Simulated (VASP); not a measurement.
# RbMgF3 (001), MgF2 faces, 3 units: relaxation and electronic structure

Wanted: how RbMgF3 (001), MgF2 faces, 3 units relaxes, and what it costs to take an electron out.

Main program and level: VASP 6.6.1; PBE; plane waves and PAW (Mg, F, Rb_pv).

**1. The structure**

The cell holds 18 atoms: 4 Mg, 11 F and 3 Rb. Cell: a = 4.060 Å, b = 4.060 Å, c = 30.180 Å, α = 90.0°, β = 90.0°, γ = 90.0°. It derives from RbMgF3 (perovskite RbMgF3). Vacuum lies along c.

**2. Relaxing the slab**

All atoms relax at the fixed cell.

INCAR reads:

```
SYSTEM = Rb3Mg4F11
PREC = Normal
ENCUT = 400
EDIFF = 1E-05
NELM = 120
ISMEAR = 0
SIGMA = 0.05
LREAL = Auto
ALGO = Fast
GGA = PE
NBANDS = 71
LORBIT = 11
LWAVE = .FALSE.
LCHARG = .FALSE.
KPAR = 4
LASPH = .TRUE.
IBRION = 2
NSW = 40
ISIF = 2
EDIFFG = -0.03
POTIM = 0.4
MAXMIX = 40
IDIPOL = 3
LDIPOL = .TRUE.
DIPOL = 0.5 0.5 0.5
```

POSCAR reads:

```
Rb3Mg4F11
1.0
    4.0600000000      0.0000000000      0.0000000000
    0.0000000000      4.0600000000      0.0000000000
    0.0000000000      0.0000000000     30.1800000000
Mg F Rb
4 11 3
Direct
    0.5000000000      0.5000000000      0.2982107356
    0.5000000000      0.5000000000      0.4327369119
    0.5000000000      0.5000000000      0.5672630881
    0.5000000000      0.5000000000      0.7017892644
    0.0000000000      0.5000000000      0.2982107356
    0.5000000000      0.0000000000      0.2982107356
    0.5000000000      0.5000000000      0.3654738237
    0.0000000000      0.5000000000      0.4327369119
    0.5000000000      0.0000000000      0.4327369119
    0.5000000000      0.5000000000      0.5000000000
    0.0000000000      0.5000000000      0.5672630881
    0.5000000000      0.0000000000      0.5672630881
    0.5000000000      0.5000000000      0.6345261763
    0.0000000000      0.5000000000      0.7017892644
    0.5000000000      0.0000000000      0.7017892644
    0.0000000000      0.0000000000      0.3654738237
    0.0000000000      0.0000000000      0.5000000000
    0.0000000000      0.0000000000      0.6345261763
```

KPOINTS reads:

```
Automatic mesh
0
Gamma
6 6 1
0 0 0
```

The projector-augmented-wave data sets are Mg, F and Rb_pv (PBE family, release 64).

The run is started by

```sh
> mpirun -np 4 vasp_std
```

The log of the run:

```text
[banner, memory and clock lines left out]
running    4 mpi-ranks, on    1 nodes
 distrk:  each k-point on    1 cores,    4 groups
 distr:  one band on    1 cores,    1 groups

 POSCAR found type information on POSCAR MgF Rb
 POSCAR found :  3 types and      18 ions
 LDA part: xc-table for (Slater+PW92), standard interpolation
 POSCAR, INCAR and KPOINTS ok, starting setup
 FFT: planning ... GRIDC
 FFT: planning ... GRID_SOFT
 FFT: planning ... GRID
 WAVECAR not read
 entering main loop
       N       E                     dE             d eps       ncg     rms          rms(c)
DAV:   1     0.948784145394E+03    0.94878E+03   -0.42916E+04  1444   0.104E+03
DAV:   2     0.146113000398E+02   -0.93417E+03   -0.90678E+03  1832   0.320E+02
DAV:   3    -0.943320086202E+02   -0.10894E+03   -0.10847E+03  1666   0.115E+02
DAV:   4    -0.961006603474E+02   -0.17687E+01   -0.17664E+01  1672   0.168E+01
DAV:   5    -0.961221868630E+02   -0.21527E-01   -0.21521E-01  1752   0.178E+00    0.176E+01
RMM:   6    -0.872282957014E+02    0.88939E+01   -0.31074E+01  1420   0.184E+01    0.803E+00
RMM:   7    -0.870844042451E+02    0.14389E+00   -0.24687E+00  1420   0.429E+00    0.611E+00
RMM:   8    -0.868281812733E+02    0.25622E+00   -0.82706E-01  1420   0.420E+00    0.160E+00
RMM:   9    -0.867877657183E+02    0.40416E-01   -0.17536E-01  1420   0.131E+00    0.414E-01
RMM:  10    -0.867667895137E+02    0.20976E-01   -0.63912E-02  1420   0.716E-01    0.361E-01
RMM:  11    -0.867540486733E+02    0.12741E-01   -0.21584E-02  1420   0.398E-01    0.106E-01
RMM:  12    -0.867552266058E+02   -0.11779E-02   -0.71941E-03  1420   0.217E-01    0.601E-02
RMM:  13    -0.867565061659E+02   -0.12796E-02   -0.39046E-03  1420   0.135E-01    0.300E-02
RMM:  14    -0.867581162460E+02   -0.16101E-02   -0.69027E-04  1310   0.673E-02    0.258E-02
RMM:  15    -0.867592973207E+02   -0.11811E-02   -0.46510E-04  1380   0.597E-02    0.310E-02
RMM:  16    -0.867597653096E+02   -0.46799E-03   -0.25160E-04  1337   0.480E-02    0.165E-02
RMM:  17    -0.867599347741E+02   -0.16946E-03   -0.43400E-05  1034   0.153E-02    0.862E-03
RMM:  18    -0.867599767391E+02   -0.41965E-04   -0.22962E-05   963   0.150E-02    0.465E-03
RMM:  19    -0.867600374909E+02   -0.60752E-04   -0.85638E-06   843   0.618E-03    0.348E-03
RMM:  20    -0.867600422633E+02   -0.47723E-05   -0.16709E-06   692   0.373E-03
   1 F= -.86760042E+02 E0= -.86760042E+02  d E =-.867600E+02
 curvature:   0.00 expect dE= 0.000E+00 dE for cont linesearch  0.000E+00
 trial: gam= 0.00000 g(F)=  0.136E+00 g(S)=  0.000E+00 ort = 0.000E+00 (trialstep = 0.100E+01)
 search vector abs. value=  0.136E+00
 bond charge predicted
       N       E                     dE             d eps       ncg     rms          rms(c)
DAV:   1    -0.868461858847E+02   -0.86148E-01   -0.16593E+01  1720   0.168E+01    0.432E-01
RMM:   2    -0.868681479150E+02   -0.21962E-01   -0.29889E-01  1420   0.198E+00    0.229E-01
RMM:   3    -0.868634143225E+02    0.47336E-02   -0.19739E-02  1420   0.533E-01    0.167E-01
RMM:   4    -0.868604182558E+02    0.29961E-02   -0.15663E-02  1420   0.361E-01    0.156E-01
RMM:   5    -0.868610643983E+02   -0.64614E-03   -0.17488E-03  1420   0.148E-01    0.620E-02
RMM:   6    -0.868620246783E+02   -0.96028E-03   -0.24484E-03  1420   0.159E-01    0.866E-02
RMM:   7    -0.868620414837E+02   -0.16805E-04   -0.75531E-04  1411   0.969E-02    0.133E-02
RMM:   8    -0.868620701357E+02   -0.28652E-04   -0.74458E-05  1232   0.295E-02    0.121E-02
RMM:   9    -0.868620879583E+02   -0.17823E-04   -0.15006E-05   927   0.136E-02    0.259E-03
RMM:  10    -0.868621139741E+02   -0.26016E-04   -0.36934E-06   880   0.693E-03    0.303E-03
RMM:  11    -0.868621180551E+02   -0.40810E-05   -0.13976E-06   794   0.424E-03
   2 F= -.86862118E+02 E0= -.86862118E+02  d E =-.102076E+00
[... from here on, the cycles between the ionic steps are left out ...]
   3 F= -.86892919E+02 E0= -.86892919E+02  d E =-.132876E+00
   4 F= -.86909845E+02 E0= -.86909845E+02  d E =-.169263E-01
   5 F= -.86917196E+02 E0= -.86917196E+02  d E =-.242770E-01
   6 F= -.86917379E+02 E0= -.86917379E+02  d E =-.244606E-01
   7 F= -.86923863E+02 E0= -.86923863E+02  d E =-.648360E-02
   8 F= -.86926841E+02 E0= -.86926841E+02  d E =-.946198E-02
   9 F= -.86933492E+02 E0= -.86933492E+02  d E =-.665115E-02
  10 F= -.86947700E+02 E0= -.86947700E+02  d E =-.208583E-01
  11 F= -.86946327E+02 E0= -.86946327E+02  d E =-.194857E-01
  12 F= -.86952599E+02 E0= -.86952599E+02  d E =-.257573E-01
  13 F= -.86957089E+02 E0= -.86957089E+02  d E =-.449045E-02
  14 F= -.86967942E+02 E0= -.86967942E+02  d E =-.153430E-01
  15 F= -.86982459E+02 E0= -.86982459E+02  d E =-.298600E-01
  16 F= -.86973907E+02 E0= -.86973907E+02  d E =-.213086E-01
  17 F= -.86984144E+02 E0= -.86984144E+02  d E =-.315458E-01
  18 F= -.86984594E+02 E0= -.86984594E+02  d E =-.319951E-01
  19 F= -.86989371E+02 E0= -.86989371E+02  d E =-.477737E-02
  20 F= -.86992098E+02 E0= -.86992098E+02  d E =-.750440E-02
  21 F= -.86994731E+02 E0= -.86994731E+02  d E =-.263256E-02
  22 F= -.86994782E+02 E0= -.86994782E+02  d E =-.268446E-02
 curvature:  -2.61 expect dE=-0.136E-02 dE for cont linesearch -0.805E-07
 trial: gam= 0.03478 g(F)=  0.521E-03 g(S)=  0.000E+00 ort = 0.117E-04 (trialstep = 0.223E+01)
 search vector abs. value=  0.527E-03
 bond charge predicted
       N       E                     dE             d eps       ncg     rms          rms(c)
DAV:   1    -0.869946830662E+02    0.94204E-04   -0.60268E-01  1497   0.327E+00    0.883E-02
RMM:   2    -0.869956152229E+02   -0.93216E-03   -0.11208E-02  1420   0.412E-01    0.113E-01
RMM:   3    -0.869955649819E+02    0.50241E-04   -0.95061E-04  1420   0.124E-01    0.364E-02
RMM:   4    -0.869956165541E+02   -0.51572E-04   -0.28727E-04  1393   0.595E-02    0.139E-02
RMM:   5    -0.869956086021E+02    0.79520E-05   -0.63604E-05  1251   0.255E-02
  23 F= -.86995609E+02 E0= -.86995609E+02  d E =-.826162E-03
 trial-energy change:   -0.000826  1 .order   -0.000869   -0.001162   -0.000576
 step:   4.4215(harm=  4.4215)  dis= 0.00874  next Energy=   -86.995935 (dE=-0.115E-02)
 reached required accuracy - stopping structural energy minimisation
```

Elapsed: 6.5 min, on 4 MPI ranks of Intel Xeon Platinum 8488C (Sapphire Rapids), shared host; peak memory 1.5 GiB; 26 min of CPU time.

Lines that name or quote the potential files are left out of all logs, and their timing lines are given in words.

From OUTCAR (step 2):

```text
ion  position               nearest neighbor table
   1  0.500  0.500  0.298-   7 2.03   6 2.03   5 2.03   6 2.03   5 2.03  16 3.52  16 3.52  16 3.52
                            16 3.52
   2  0.500  0.500  0.433-  10 2.03   9 2.03   8 2.03   9 2.03   8 2.03   7 2.03  17 3.52  17 3.52
                            17 3.52  17 3.52  16 3.52  16 3.52  16 3.52  16 3.52
   3  0.500  0.500  0.567-  10 2.03  11 2.03  12 2.03  12 2.03  11 2.03  13 2.03  17 3.52  17 3.52
                            17 3.52  17 3.52  18 3.52  18 3.52  18 3.52  18 3.52
   4  0.500  0.500  0.702-  13 2.03  14 2.03  15 2.03  15 2.03  14 2.03  18 3.52  18 3.52  18 3.52
                            18 3.52
   5  0.000  0.500  0.298-   1 2.03   1 2.03  16 2.87  16 2.87
   6  0.500  0.000  0.298-   1 2.03   1 2.03  16 2.87  16 2.87
   7  0.500  0.500  0.365-   1 2.03   2 2.03  16 2.87  16 2.87  16 2.87  16 2.87
   8  0.000  0.500  0.433-   2 2.03   2 2.03  17 2.87  17 2.87  16 2.87  16 2.87
   9  0.500  0.000  0.433-   2 2.03   2 2.03  17 2.87  17 2.87  16 2.87  16 2.87
  10  0.500  0.500  0.500-   2 2.03   3 2.03  17 2.87  17 2.87  17 2.87  17 2.87
  11  0.000  0.500  0.567-   3 2.03   3 2.03  17 2.87  17 2.87  18 2.87  18 2.87
  12  0.500  0.000  0.567-   3 2.03   3 2.03  17 2.87  17 2.87  18 2.87  18 2.87
  13  0.500  0.500  0.635-   4 2.03   3 2.03  18 2.87  18 2.87  18 2.87  18 2.87
  14  0.000  0.500  0.702-   4 2.03   4 2.03  18 2.87  18 2.87
  15  0.500  0.000  0.702-   4 2.03   4 2.03  18 2.87  18 2.87
  16  0.000  0.000  0.365-   5 2.87   6 2.87   5 2.87   6 2.87   7 2.87   7 2.87   7 2.87   7 2.87
                             8 2.87   9 2.87   9 2.87   8 2.87   1 3.52   1 3.52   1 3.52   1 3.52
  17  0.000  0.000  0.500-   8 2.87   9 2.87  11 2.87  12 2.87   8 2.87  11 2.87   9 2.87  12 2.87
                            10 2.87  10 2.87  10 2.87  10 2.87   2 3.52   3 3.52   3 3.52   3 3.52
  18  0.000  0.000  0.635-  14 2.87  15 2.87  14 2.87  15 2.87  13 2.87  13 2.87  13 2.87  13 2.87
                            12 2.87  11 2.87  12 2.87  11 2.87   4 3.52   4 3.52   4 3.52   4 3.52

  LATTYP: Found a simple tetragonal cell.
 ALAT       =     4.0600000000
 C/A-ratio  =     7.4334975369

 Subroutine GETGRP returns: Found 16 space group operations
 (whereof 16 operations were pure point group operations)

The static configuration has the point symmetry D_4h.

 Found     10 irreducible k-points:

   k-points           NKPTS =     10   k-points in BZ     NKDIM =     10   number of bands    NBANDS=     71

   dimension x,y,z NGX =    20 NGY =   20 NGZ =  150
   dimension x,y,z NGXF=    40 NGYF=   40 NGZF=  300

   ENCUT  =  400.0 eV  29.40 Ry    5.42 a.u.   6.62  6.62 49.22*2*pi/ulx,y,z

   NELECT =     106.0000    total number of electrons

 k-points in reciprocal lattice and weights: Automatic mesh
   0.00000000  0.00000000  0.00000000       0.028
   0.16666667  0.00000000  0.00000000       0.111
   0.33333333  0.00000000  0.00000000       0.111
   0.50000000  0.00000000  0.00000000       0.056
   0.16666667  0.16666667  0.00000000       0.111
   0.33333333  0.16666667  0.00000000       0.222
   0.50000000  0.16666667  0.00000000       0.111
   0.33333333  0.33333333  0.00000000       0.111
   0.50000000  0.33333333  0.00000000       0.111
   0.50000000  0.50000000  0.00000000       0.028

 dipolmoment           0.000000      0.000000     -0.000000 electrons x Angstroem

 average (electrostatic) potential at core
       1 -43.0222       2 -42.8037       3 -42.8037       4 -43.0222       5 -81.1199
       6 -81.1199       7 -81.6523       8 -81.5422       9 -81.5422      10 -81.4621
      11 -81.5422      12 -81.5422      13 -81.6523      14 -81.1199      15 -81.1199
      16 -15.3241      17 -15.3057      18 -15.3241

 E-fermi :  -4.7480

 k-point     1 :       0.0000    0.0000    0.0000
  band No.  band energies     occupation
    ...
     49      -5.7540      2.00000
     50      -5.4750      2.00000
     51      -5.4750      2.00000
     52      -5.4746      2.00000
     53      -5.4746      2.00000
     54       0.9561      0.00000
     55       1.0195      0.00000
     56       1.9045      0.00000
     57       2.4759      0.00000
     58       2.5898      0.00000
    ...

 k-point     2 :       0.1667    0.0000    0.0000
  band No.  band energies     occupation
    ...
     49      -5.7600      2.00000
     50      -5.5827      2.00000
     51      -5.5765      2.00000
     52      -5.5517      2.00000
     53      -5.5514      2.00000
     54       1.3156      0.00000
     55       1.3490      0.00000
     56       2.2939      0.00000
     57       2.7400      0.00000
     58       2.9153      0.00000
    ...

 k-point     3 :       0.3333    0.0000    0.0000
  band No.  band energies     occupation
    ...
     49      -5.7680      2.00000
     50      -5.7257      2.00000
     51      -5.7233      2.00000
     52      -5.7213      2.00000
     53      -5.7195      2.00000
     54       2.1668      0.00000
     55       2.1743      0.00000
     56       3.3196      0.00000
     57       3.5131      0.00000
     58       3.7978      0.00000
    ...

  Total      -13.0145524    -13.0145524    -12.6269061      0.0000000      0.0000000      0.0000000
  in kB      -41.9149081    -41.9149081    -40.6664470      0.0000000      0.0000000      0.0000000
  external PRESSURE =     -41.4987544 kB  Pullay stress =       0.0000000 kB

  energy-cutoff  :      400.00
  volume of cell :      497.48
      direct lattice vectors                 reciprocal lattice vectors
     4.060000000  0.000000000  0.000000000     0.246305419  0.000000000  0.000000000
     0.000000000  4.060000000  0.000000000     0.000000000  0.246305419  0.000000000
     0.000000000  0.000000000 30.180000000     0.000000000  0.000000000  0.033134526

 POSITION                                       TOTAL-FORCE (eV/Angst)
 -----------------------------------------------------------------------------------
      2.03000      2.03000      8.87958         0.000000      0.000000      0.010263
      2.03000      2.03000     12.99976        -0.000000      0.000000     -0.007860
      2.03000      2.03000     17.18024         0.000000      0.000000      0.007860
      2.03000      2.03000     21.30042         0.000000      0.000000     -0.010263
      0.00000      2.03000      8.72716        -0.000000      0.000000      0.024650
      2.03000      0.00000      8.72716         0.000000     -0.000000      0.024650
      2.03000      2.03000     10.90569         0.000000     -0.000000     -0.014088
      0.00000      2.03000     12.98773         0.000000      0.000000      0.000660
      2.03000      0.00000     12.98773        -0.000000     -0.000000      0.000660
      2.03000      2.03000     15.09000         0.000000      0.000000     -0.000000
      0.00000      2.03000     17.19227         0.000000     -0.000000     -0.000660
      2.03000      0.00000     17.19227         0.000000      0.000000     -0.000660
      2.03000      2.03000     19.27431        -0.000000      0.000000      0.014088
      0.00000      2.03000     21.45284         0.000000     -0.000000     -0.024650
      2.03000      0.00000     21.45284        -0.000000     -0.000000     -0.024650
      0.00000      0.00000     10.83650        -0.000000      0.000000     -0.021894
      0.00000      0.00000     15.09000         0.000000      0.000000     -0.000000
      0.00000      0.00000     19.34350        -0.000000      0.000000      0.021894
 -----------------------------------------------------------------------------------
    total drift:                               -0.000000      0.000000     -0.000000

  FREE ENERGIE OF THE ION-ELECTRON SYSTEM (eV)
  ---------------------------------------------------
  free  energy   TOTEN  =       -86.9956086021 eV

  energy  without entropy=      -86.9956086021  energy(sigma->0) =      -86.99560860

 reached required accuracy - stopping structural energy minimisation

 vacuum level on the upper side and lower side of the slab         2.128         2.128

 total charge
# of ion       s       p       d       tot
------------------------------------------
    1        0.111   0.126   0.058   0.294
    2        0.113   0.136   0.064   0.313
    3        0.113   0.136   0.064   0.313
    4        0.111   0.126   0.058   0.294
    5        1.764   4.403   0.000   6.167
    6        1.764   4.403   0.000   6.167
    7        1.766   4.414   0.000   6.180
    8        1.765   4.418   0.000   6.183
    9        1.765   4.418   0.000   6.183
   10        1.765   4.409   0.000   6.175
   11        1.765   4.418   0.000   6.183
   12        1.765   4.418   0.000   6.183
   13        1.766   4.414   0.000   6.180
   14        1.764   4.403   0.000   6.167
   15        1.764   4.403   0.000   6.167
   16        0.061   6.066   0.094   6.222
   17        0.062   6.071   0.096   6.228
   18        0.061   6.066   0.094   6.222
--------------------------------------------------
tot         20.044  67.248   0.527  87.819

[... 3 further parts left out ...]
```

The gap is read on the k-mesh alone, so it is an upper bound where the band edges lie off the mesh. The run keeps the 16 symmetry operations of its start, so it cannot find a distortion of lower symmetry.

Step by step (22 of 23):

| step | energy less that of the first step (eV) | largest force (eV/Å) |
| --- | --- | --- |
| 1 | 0.0000 | 1.0041 |
| 2 | -0.1021 | 0.4148 |
| 3 | -0.1329 | 0.3341 |
| 4 | -0.1498 | 0.1821 |
| 5 | -0.1572 | 0.2101 |
| 6 | -0.1573 | 0.1683 |
| 7 | -0.1638 | 0.1268 |
| 8 | -0.1668 | 0.1710 |
| 9 | -0.1735 | 0.1438 |
| 10 | -0.1877 | 0.0984 |
| 11 | -0.1863 | 0.2865 |
| 13 | -0.1970 | 0.1821 |
| 14 | -0.2079 | 0.1569 |
| 15 | -0.2224 | 0.1086 |
| 16 | -0.2139 | 0.2500 |
| 17 | -0.2241 | 0.1553 |
| 18 | -0.2246 | 0.1420 |
| 19 | -0.2293 | 0.0820 |
| 20 | -0.2321 | 0.0975 |
| 21 | -0.2347 | 0.0554 |
| 22 | -0.2347 | 0.0491 |
| 23 | -0.2356 | 0.0247 |

The atoms that moved most (Å):

| atom | dx | dy | dz | length |
| --- | --- | --- | --- | --- |
| F6 | 0.000 | 0.000 | -0.273 | 0.273 |
| F5 | 0.000 | 0.000 | -0.273 | 0.273 |
| F14 | 0.000 | 0.000 | 0.273 | 0.273 |
| F15 | 0.000 | 0.000 | 0.273 | 0.273 |
| Rb16 | 0.000 | 0.000 | -0.194 | 0.194 |
| Rb18 | 0.000 | 0.000 | 0.194 | 0.194 |
| F7 | 0.000 | 0.000 | -0.124 | 0.124 |
| F13 | 0.000 | 0.000 | 0.124 | 0.124 |

The relaxed structure:

```cif
data_structure
_symmetry_space_group_name_H-M 'P 1'
_symmetry_Int_Tables_number 1
_cell_length_a 4.0600
_cell_length_b 4.0600
_cell_length_c 30.1800
_cell_angle_alpha 90.000
_cell_angle_beta 90.000
_cell_angle_gamma 90.000
_cell_volume 497.48
loop_
_atom_site_label
_atom_site_type_symbol
_atom_site_fract_x
_atom_site_fract_y
_atom_site_fract_z
_atom_site_occupancy
Mg1 Mg 0.50000 0.50000 0.29422 1
Mg2 Mg 0.50000 0.50000 0.43074 1
Mg3 Mg 0.50000 0.50000 0.56926 1
Mg4 Mg 0.50000 0.50000 0.70578 1
F5 F 0.00000 0.50000 0.28917 1
F6 F 0.50000 0.00000 0.28917 1
F7 F 0.50000 0.50000 0.36135 1
F8 F 0.00000 0.50000 0.43034 1
F9 F 0.50000 0.00000 0.43034 1
F10 F 0.50000 0.50000 0.50000 1
F11 F 0.00000 0.50000 0.56966 1
F12 F 0.50000 0.00000 0.56966 1
F13 F 0.50000 0.50000 0.63865 1
F14 F 0.00000 0.50000 0.71083 1
F15 F 0.50000 0.00000 0.71083 1
Rb16 Rb 0.00000 0.00000 0.35906 1
Rb17 Rb 0.00000 0.00000 0.50000 1
Rb18 Rb 0.00000 0.00000 0.64094 1
```

Numbers from this step:

```
electronic cycles                               : 191
electrons                                       : 106
free energy (TOTEN)                             : -86.9956 eV
Fermi energy                                    : -4.748 eV
labelled metallic, from the levels on this mesh : no
dipole moment                                   : 0, 0, 0 e·Å
gap on the k-mesh                               : 5.963 eV
least direct gap on the k-mesh                  : 6.431 eV
```

The run ended after 23 ionic steps, 0.236 eV below its first step, once the forces on the free atoms met EDIFFG = -0.03.

Only the dipole across the slab is computed (IDIPOL = 3); zeros along the plane are no results.

(Part 1 of 3 ends here.)

[Lines on the potential files, build, host, timing and source positions are cut from VASP's logs without a mark.]

[Logs are printed without paths, hosts, clocks, repeated set-up lines and the standing remarks that a program may print on its own settings, such as how far it seeks lower states.]

[Hosts, paths, dates, database ids (printed as entryN), source tags and the programs' standing remarks are cut or masked in the printed files.]

[In band tables of VASP the shares of atoms and orbitals are scaled to a sum of 1 inside the atoms' spheres.]

[Runs that stopped without an error message from VASP are left out.]
